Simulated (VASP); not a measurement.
Calculation: PBE GGA, VASP's PBE PAW potentials (set 64) (plane waves; VASP).

Input for VASP

KPOINTS:
```
Automatic mesh
0
Gamma
 7 7 7
0 0 0
```

### POSCAR
```
SiC
2.1393330
  0.0000000000   1.0000000000   1.0000000000
  1.0000000000   0.0000000000   1.0000000000
  1.0000000000   1.0000000000   0.0000000000
Si C
1 1
Cartesian
  0.5000000000   0.5000000000   0.5000000000
  0.0000000000   0.0000000000   0.0000000000
```

**INCAR**
```
SYSTEM = SiC
PREC = Accurate
ENCUT = 400
EDIFF = 1E-6
NELM = 100
ALGO = Normal
LREAL = .FALSE.
LASPH = .TRUE.
ISMEAR = 0
SIGMA = 0.01
GGA = PE
LWAVE = .FALSE.
LCHARG = .FALSE.
ISIF = 2
```

POTCAR, in this order: Si C (PBE.64 set). Program: vasp_std.

At this cut-off the stress carries a Pulay error, which pulls relaxed volumes low.

Question: Predict the energy per atom (σ→0), pressure.

Answer: 
```yaml
energy per atom (σ→0): -7.496 eV/atom
pressure: 15.81 GPa
```

**OSZICAR**
```
...
DAV:   6    -0.150742274685E+02    0.19179E+01   -0.75637E+00   336   0.159E+01    0.421E+00
DAV:   7    -0.149992773668E+02    0.74950E-01   -0.43457E-01   488   0.456E+00    0.190E+00
DAV:   8    -0.149912492391E+02    0.80281E-02   -0.19537E-02   320   0.127E+00    0.155E-01
DAV:   9    -0.149915308064E+02   -0.28157E-03   -0.68401E-04   488   0.232E-01    0.103E-01
DAV:  10    -0.149916289979E+02   -0.98192E-04   -0.17552E-04   392   0.109E-01    0.217E-02
DAV:  11    -0.149916298068E+02   -0.80884E-06   -0.28374E-05   400   0.339E-02    0.504E-03
DAV:  12    -0.149916300971E+02   -0.29032E-06   -0.96871E-07   256   0.818E-03
   1 F= -.14991630E+02 E0= -.14991630E+02  d E =-.238254E-64
```

The structure is zincblende SiC from a computed database's entry, with the cell scaled to a compressed volume, hence the large positive pressure; how it stands against other phases isn't given here. The cell was not relaxed at this level. The run is one of a series of settings (KPOINTS 7×7×7 Γ-centred mesh against the base run), some of them coarse on purpose.
